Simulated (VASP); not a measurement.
A cell of Te (trig) near equilibrium:

```
Te
1.0
    2.26649    -3.92567     0.00000
    2.26649     3.92567     0.00000
    0.00000     0.00000     5.94544
Te
3
Cartesian
  0.60551   1.04878   3.96363
  3.32195   0.00000   0.00000
  0.60551  -1.04878   1.98181
```

Calculation: PBE GGA, VASP's PBE PAW potentials (set 64) (plane waves; VASP).

Unless said otherwise, spin-orbit coupling is left out, though it shifts the bands of the heavy elements here.

```csv
run,ΔE (meV/atom),σxx,σyy,σzz,"largest shear component, with its sign (GPa)",largest force (eV/Å),gap (eV)
as it is,0.0,0.00,0.00,0.01,0.00,0.007,0.24
after one change,15.0,0.13,0.06,0.41,-0.91,0.469,0.13
```
Stress is in GPa, positive when the cell is compressed; gaps are those on the k-mesh, and 0.00 means metallic.

Task: Name the change that produced these shifts.
A) shear strain γ_xz = +0.5 % with the ions relaxed
B) biaxial strain of +3.0 % in the xy plane
C) isotropic strain of +3.0 %
D) atom 2 (Te) moved by 0.200 Å along y

Result: D, atom 2 (Te) moved by 0.200 Å along y

The compound is Te in the trig structure.
